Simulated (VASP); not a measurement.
# Ir4Pt in VASP: notebook

Runs on Ir4Pt. Level: PBE. Tasks: single point, relaxation of cell and atoms.

All numbers are computed with VASP 6.6.1; they aren't measurements. Logs are shortened: lines on timing, memory, paths and dates and some standing lists are left out, and cuts for length are marked.

**1. The cell of the first run**

The structure is hexagonal, space group P6/mmm (No. 191). The conventional cell has a = 4.506 Å, b = 4.506 Å, c = 5.159 Å, α = 90.00°, β = 90.00°, γ = 120.00°. Within 3.4 Å of Ir (site symmetry -6m2) lie 5 Ir at 2.58 to 2.60 Å. Within 3.4 Å of Ir (site symmetry -6m2) lie 5 Ir at 2.58 to 2.60 Å and 3 Pt at 2.60 Å. Within 3.4 Å of Pt (site symmetry 6/mmm) lie 6 Ir at 2.60 Å.

The cell was generated, and may not be a known phase.

**2. Single point, PBE**

INCAR reads:

```
SYSTEM = Ir4Pt
PREC = Accurate
ENCUT = 500
EDIFF = 1E-6
ISMEAR = 0
SIGMA = 0.2
LREAL = .FALSE.
LASPH = .TRUE.
NELM = 120
ALGO = Normal
ISIF = 2
LWAVE = .FALSE.
LCHARG = .FALSE.
GGA = PE
NBANDS = 31
GGA_COMPAT = .FALSE.
```

KPOINTS reads:

```
regular mesh
0
G
  5 5 3
  0 0 0
```

POSCAR reads:

```
Ir4Pt
1.0
    4.5061585030      0.0000000000      0.0000000000
   -2.2530792515      3.9024477371      0.0000000000
    0.0000000000      0.0000000000      5.1586452653
Ir Pt
4 1
Direct
    0.3333333333      0.6666666667      0.0000000000
    0.6666666667      0.3333333333      0.0000000000
    0.3333333333      0.6666666667      0.5000000000
    0.6666666667      0.3333333333      0.5000000000
    0.0000000000      0.0000000000      0.5000000000
```

Potentials or basis: VASP PAW PBE potentials, release 64 (Ir, Pt).

Command:

```bash
> cat potpaw_PBE.64/Ir/POTCAR potpaw_PBE.64/Pt/POTCAR > POTCAR
> mpirun -np 1 vasp_std > vasp.out
```

OUTCAR:

```text
SYSTEM = Ir4Pt
   PREC = Accurate
   ENCUT = 500
   EDIFF = 1E-6
   ISMEAR = 0
   LREAL = .FALSE.
   LASPH = .TRUE.
   NELM = 120
   ISIF = 2
   GGA = PE

 ion  position               nearest neighbor table
   1  0.333  0.667  0.000-   3 2.58   3 2.58   2 2.60   2 2.60   2 2.60
   2  0.667  0.333  0.000-   4 2.58   4 2.58   1 2.60   1 2.60   1 2.60
   3  0.333  0.667  0.500-   1 2.58   1 2.58   5 2.60   4 2.60   4 2.60   5 2.60   5 2.60   4 2.60

   4  0.667  0.333  0.500-   2 2.58   2 2.58   5 2.60   3 2.60   3 2.60   5 2.60   5 2.60   3 2.60

   5  0.000  0.000  0.500-   3 2.60   4 2.60   4 2.60   3 2.60   4 2.60   3 2.60

  LATTYP: Found a hexagonal cell.
 ALAT       =     4.5061585030
 C/A-ratio  =     1.1447988929

  Lattice vectors:

 A1 = (   4.5061585030,   0.0000000000,   0.0000000000)
 A2 = (  -2.2530792515,   3.9024477371,   0.0000000000)
 A3 = (   0.0000000000,   0.0000000000,   5.1586452653)

Analysis of symmetry for initial positions (statically):
=====================================================================
 Subroutine PRICEL returns:
 Original cell was already a primitive cell.

 Routine SETGRP: Setting up the symmetry group for a
 hexagonal supercell.

 Subroutine GETGRP returns: Found 24 space group operations
 (whereof 24 operations were pure point group operations)
 out of a pool of 24 trial point group operations.

The static configuration has the point symmetry D_6h.

Analysis of symmetry for dynamics (positions and initial velocities):
=====================================================================
 Subroutine PRICEL returns:
 Original cell was already a primitive cell.

 Routine SETGRP: Setting up the symmetry group for a
 hexagonal supercell.

 Subroutine GETGRP returns: Found 24 space group operations
 (whereof 24 operations were pure point group operations)
 out of a pool of 24 trial point group operations.

The dynamic configuration has the point symmetry D_6h.

 Subroutine INISYM returns: Found 24 space group operations
 (whereof 24 operations are pure point group operations),
 and found     1 'primitive' translations

[... 79 lines left out ...]
   ISPIN  =      1    spin polarized calculation?
   LNONCOLLINEAR =      F non collinear calculations
   LSORBIT =      F    spin-orbit coupling
   LASPH  =      T    aspherical Exc in radial PAW
   ENCUT  =  500.0 eV  36.75 Ry    6.06 a.u.   8.22  8.22  9.41*2*pi/ulx,y,z
   NELM   =    120;   NELMIN=  2; NELMDL= -5     # of ELM steps
   EDIFF  = 0.1E-05   stopping-criterion for ELM
   LREAL  =      F    real-space projection
   EDIFFG = 0.1E-04   stopping-criterion for IOM
   NSW    =      0    number of steps for IOM
   IBRION =     -1    ionic relax: 0-MD 1-quasi-New 2-CG
   NFREE  =      0    steps in history (QN), initial steepest desc. (CG)
   ISIF   =      2    stress and relaxation
   ISYM   =      2    0-nonsym 1-usesym 2-fastsym
   POTIM  = 0.5000    time-step for ionic-motion
   TEBEG  =    0.0;   TEEND  =   0.0 temperature during run
   PSTRESS=    0.0 pullay stress
   NELECT =      46.0000    total number of electrons
   NUPDOWN=      -1.0000    fix difference up-down
   EMIN   =  10.00;   EMAX   =-10.00  energy-range for DOS
   EFERMI =   0.00;   METHOD = LEGACY
   ISMEAR =     0;   SIGMA  =   0.20  broadening in eV -4-tet -1-fermi 0-gaus
   EFERMI_NEDOS =   21; number of points for ismear=-14 and -15
   IALGO  =     38    algorithm
   IMIX   =      4    mixing-type and parameters
     AMIX     =   0.40;   BMIX     =  1.00
     AMIX_MAG =   1.60;   BMIX_MAG =  1.00
  volume/ion in A,a.u.               =      18.14       122.44
  Fermi-wavevector in a.u.,A,eV,Ry     =   1.305472  2.466985 23.187841  1.704258
  Thomas-Fermi vector in A             =   2.436339
   LORBIT       =      0    0 simple, 1 ext, 2 COOP (PROOUT), +10 PAW based schemes
   GGA     = PE    functional components
   LHFCALC =     F    Hartree Fock is set to
   AEXX    =    0.0000 exact exchange contribution
   IVDW    =     0    specifies the selected vdW correction
   LEPSILON=     F    determine dielectric tensor
   LRPA    =     F    only Hartree local field effects (RPA)
 non-spin polarized calculation
 Gauss-broadening in eV      SIGMA  =   0.20
  energy-cutoff  :      500.00
  volume of cell :       90.72
 maximum number of plane-waves:      2317
 NGX is ok and might be reduce to    36
   NGX = 17   NGY = 17   NGZ = 19

 number of electron      45.9999996 magnetization

 Free energy of the ion-electron system (eV)
  ---------------------------------------------------
  ext. energy  EPLUGINS =         0.00000000
  ---------------------------------------------------
  free energy    TOTEN  =       -36.89950577 eV

  energy without entropy =      -36.73171647  energy(sigma->0) =      -36.81561112

 E-fermi :   6.9355     XC(G=0): -12.2438

 val. band max:        6.9075687981   @ k =   0.2000   0.2000   0.3333
 cond. band min:       6.9552411472   @ k =   0.4000   0.2000   0.0000
 fundamental gap:      0.0476723491
 Fermi energy:         6.9354848221

 k-point     1 :       0.0000    0.0000    0.0000
  band No.  band energies     occupation
      1      -2.1806      2.00000
      2       0.5262      2.00000
      3       1.9512      2.00000
      4       1.9512      2.00000
      5       1.9515      2.00000
      6       2.0629      2.00000
[... 329 lines left out ...]
     30       8.5343      0.00000
     31      10.3906      0.00000

------------------------ aborting loop because EDIFF is reached ----------------------------------------

  FORCE on cell =-STRESS in cart. coord.  units (eV):
  Direction    XX          YY          ZZ          XY          YZ          ZX
  --------------------------------------------------------------------------------------
  -------------------------------------------------------------------------------------
  Total        0.1082782      0.1082782     -0.0490864     -0.0000000     -0.0000000      0.0000000
  in kB        1.9123718      1.9123718     -0.8669468     -0.0000000     -0.0000000      0.0000000
  external PRESSURE =       0.9859322 kB  Pullay stress =       0.0000000 kB

 VOLUME and BASIS-vectors are now :
 -----------------------------------------------------------------------------
  energy-cutoff  :      500.00
  volume of cell :       90.72
      direct lattice vectors                 reciprocal lattice vectors
     4.506158503  0.000000000  0.000000000     0.221918514  0.128124714  0.000000000
    -2.253079251  3.902447737  0.000000000     0.000000000  0.256249428  0.000000000
     0.000000000  0.000000000  5.158645265     0.000000000  0.000000000  0.193849344

 POSITION                                       TOTAL-FORCE (eV/Angst)
 -----------------------------------------------------------------------------------
     -0.00000      2.60163      0.00000        -0.000000      0.000000     -0.000000
      2.25308      1.30082      0.00000         0.000000      0.000000      0.000000
     -0.00000      2.60163      2.57932        -0.000000      0.000000      0.000000
      2.25308      1.30082      2.57932         0.000000      0.000000     -0.000000
      0.00000      0.00000      2.57932        -0.000000      0.000000     -0.000000
 -----------------------------------------------------------------------------------
    total drift:                                0.000000      0.000000      0.000000

  FREE ENERGIE OF THE ION-ELECTRON SYSTEM (eV)
  ---------------------------------------------------
  free  energy   TOTEN  =       -36.8995057685 eV

  energy  without entropy=      -36.7317164733  energy(sigma->0) =      -36.81561112
```

OSZICAR:

```text
N       E                     dE             d eps       ncg     rms          rms(c)
DAV:   1     0.444988415200E+03    0.44499E+03   -0.20370E+04   620   0.140E+03
DAV:   2    -0.953929588092E+01   -0.45453E+03   -0.42723E+03   634   0.412E+02
DAV:   3    -0.381235070074E+02   -0.28584E+02   -0.24104E+02   810   0.102E+02
DAV:   4    -0.391032499813E+02   -0.97974E+00   -0.97152E+00   663   0.219E+01
DAV:   5    -0.391310990810E+02   -0.27849E-01   -0.27830E-01   755   0.293E+00    0.250E+01
DAV:   6    -0.372662792520E+02    0.18648E+01   -0.47997E+00   814   0.196E+01    0.112E+01
DAV:   7    -0.382954709936E+02   -0.10292E+01   -0.72446E+00   864   0.207E+01    0.128E+01
DAV:   8    -0.371516757630E+02    0.11438E+01   -0.30008E+00   926   0.164E+01    0.516E+00
DAV:   9    -0.369288722304E+02    0.22280E+00   -0.62357E-01   917   0.886E+00    0.260E+00
DAV:  10    -0.369156231389E+02    0.13249E-01   -0.19437E-01   724   0.354E+00    0.127E+00
DAV:  11    -0.368998763420E+02    0.15747E-01   -0.56466E-02   858   0.253E+00    0.234E-01
DAV:  12    -0.368995160853E+02    0.36026E-03   -0.19766E-03   655   0.397E-01    0.613E-02
DAV:  13    -0.368995028927E+02    0.13193E-04   -0.10297E-04   773   0.713E-02    0.306E-02
DAV:  14    -0.368995069092E+02   -0.40165E-05   -0.91098E-06   662   0.222E-02    0.827E-03
DAV:  15    -0.368995057534E+02    0.11557E-05   -0.16889E-06   440   0.108E-02    0.205E-03
DAV:  16    -0.368995057685E+02   -0.15069E-07   -0.27439E-07   366   0.503E-03
   1 F= -.36899506E+02 E0= -.36815611E+02  d E =-.167789E+00
```

Wall time 35 s (1 thread of Intel Xeon (Emerald Rapids), shared host); peak memory 0.23 GiB.

What came out:

| Property | Result |
| --- | --- |
| Free energy | -36.8995 eV |
| Pressure | 0.1 GPa |
| Band gap on the k mesh | zero (bands 23 and 24 overlap by 1.20 eV) |

Stress tensor (GPa, compression positive):
```
 0.19  0.00  0.00
 0.00  0.19  0.00
 0.00  0.00 -0.09
```

Caveat: the k points lie up to 0.41 Å⁻¹ apart, too coarse for converged energies and pressures of a metal; spin-orbit coupling is left out, which moves the levels of the heavy elements.

**3. Single point, PBE**

This run uses another cell than the first one, of 22.62 Å³/atom.

INCAR reads:

```
ALGO = Normal ; EDIFF = 1E-6
ENCUT = 500 ; GGA = PE
GGA_COMPAT = F ; ISIF = 2
ISMEAR = 0 ; LASPH = T
LCHARG = F ; LREAL = F
LWAVE = F ; NBANDS = 31
NELM = 120 ; PREC = Accurate
SIGMA = 0.2
```

KPOINTS reads:

```
k-points
0
Gamma
  5 5 3
```

POSCAR reads:

```
Ir4Pt
1.0
    5.2103383036      0.0000000000      0.0000000000
   -2.6051691518      4.5122853332      0.0000000000
    0.0000000000      0.0000000000      4.8095988707
Ir Pt
4 1
Direct
    0.5000000000      0.0000000000      0.0000000000
    0.0000000000      0.5000000000      0.0000000000
    0.5000000000      0.5000000000      0.0000000000
    0.0000000000      0.0000000000      0.5000000000
    0.0000000000      0.0000000000      0.0000000000
```

Potentials or basis: VASP PAW PBE potentials, release 64 (Ir, Pt).

Command:

```bash
> cat potpaw_PBE.64/Ir/POTCAR potpaw_PBE.64/Pt/POTCAR > POTCAR
> mpirun -np 1 vasp_std > vasp.out
```

OUTCAR:

```text
EDIFF = 1E-6
   ENCUT = 500
   GGA = PE
   ISIF = 2
   ISMEAR = 0
   LASPH = T
   LREAL = F
   NELM = 120
   PREC = Accurate

 ion  position               nearest neighbor table
   1  0.500  0.000  0.000-   2 2.61   3 2.61   3 2.61   2 2.61   5 2.61   5 2.61
   2  0.000  0.500  0.000-   1 2.61   5 2.61   5 2.61   1 2.61   3 2.61   3 2.61
   3  0.500  0.500  0.000-   1 2.61   5 2.61   1 2.61   5 2.61   2 2.61   2 2.61
   4  0.000  0.000  0.500-   5 2.40   5 2.40
   5  0.000  0.000  0.000-   4 2.40   4 2.40   2 2.61   3 2.61   2 2.61   3 2.61   1 2.61   1 2.61

  LATTYP: Found a hexagonal cell.
 ALAT       =     5.2103383036
 C/A-ratio  =     0.9230876366

  Lattice vectors:

 A1 = (   5.2103383036,   0.0000000000,   0.0000000000)
 A2 = (  -2.6051691518,   4.5122853332,   0.0000000000)
 A3 = (   0.0000000000,   0.0000000000,   4.8095988707)

Analysis of symmetry for initial positions (statically):
=====================================================================
 Subroutine PRICEL returns:
[... 161 lines left out ...]
  energy without entropy =      -32.73172861  energy(sigma->0) =      -32.86657019

 E-fermi :   4.2991     XC(G=0): -10.7376

 val. band max:        4.2987451440   @ k =   0.4000   0.2000   0.3333
 cond. band min:       4.2993810276   @ k =   0.4000  -0.0000   0.3333
 fundamental gap:      0.0006358835
 Fermi energy:         4.2990956632

 k-point     1 :       0.0000    0.0000    0.0000
  band No.  band energies     occupation
      1      -4.3401      2.00000
      2      -2.7398      2.00000
      3      -2.6130      2.00000
      4      -2.6130      2.00000
      5      -2.3450      2.00000
      6      -1.5472      2.00000
[... 329 lines left out ...]
     30       7.7480      0.00000
     31       9.0237      0.00000

------------------------ aborting loop because EDIFF is reached ----------------------------------------

  FORCE on cell =-STRESS in cart. coord.  units (eV):
  Direction    XX          YY          ZZ          XY          YZ          ZX
  --------------------------------------------------------------------------------------
  -------------------------------------------------------------------------------------
  Total       -0.3881046     -0.3881046     -0.3035065      0.0000000      0.0000000      0.0000000
  in kB       -5.4990553     -5.4990553     -4.3003840      0.0000000      0.0000000      0.0000000
  external PRESSURE =      -5.0994982 kB  Pullay stress =       0.0000000 kB

 VOLUME and BASIS-vectors are now :
 -----------------------------------------------------------------------------
  energy-cutoff  :      500.00
  volume of cell :      113.08
      direct lattice vectors                 reciprocal lattice vectors
     5.210338304  0.000000000  0.000000000     0.191926117  0.110808595  0.000000000
    -2.605169152  4.512285333  0.000000000     0.000000000  0.221617191  0.000000000
     0.000000000  0.000000000  4.809598871     0.000000000  0.000000000  0.207917547

 POSITION                                       TOTAL-FORCE (eV/Angst)
 -----------------------------------------------------------------------------------
      2.60517      0.00000      0.00000        -0.000000      0.000000      0.000000
     -1.30258      2.25614      0.00000         0.000000      0.000000      0.000000
      1.30258      2.25614      0.00000         0.000000      0.000000      0.000000
      0.00000      0.00000      2.40480        -0.000000      0.000000      0.000000
      0.00000      0.00000      0.00000        -0.000000      0.000000      0.000000
 -----------------------------------------------------------------------------------
    total drift:                               -0.000000      0.000000     -0.000000

  FREE ENERGIE OF THE ION-ELECTRON SYSTEM (eV)
  ---------------------------------------------------
  free  energy   TOTEN  =       -33.0014117593 eV

  energy  without entropy=      -32.7317286130  energy(sigma->0) =      -32.86657019
```

Wall time 41 s (1 thread of Intel Xeon (Emerald Rapids), shared host); peak memory 0.24 GiB.

What came out:

- Free energy: -33.0014 eV
- Pressure: -0.5 GPa
- Band gap on the k mesh: zero (bands 23 and 24 overlap by 1.02 eV)

Stress tensor (GPa, compression positive):
```
-0.55  0.00  0.00
 0.00 -0.55  0.00
 0.00  0.00 -0.43
```

Levels at points of the mesh, in eV from the Fermi level:
```tsv
k point	band 19	band 20	band 21	band 22	band 23	band 24	band 25	band 26
(0.00, 0.00, 0.00)	0.30	0.30	0.65	0.65	0.83	1.25	1.41	1.41
```

Caveat: the k points lie up to 0.44 Å⁻¹ apart, too coarse for converged energies and pressures of a metal; spin-orbit coupling is left out, which moves the levels of the heavy elements.

(Continued in part 2 of 2.)

The gap in the log of VASP goes by the Fermi energy; the results here count the filled bands.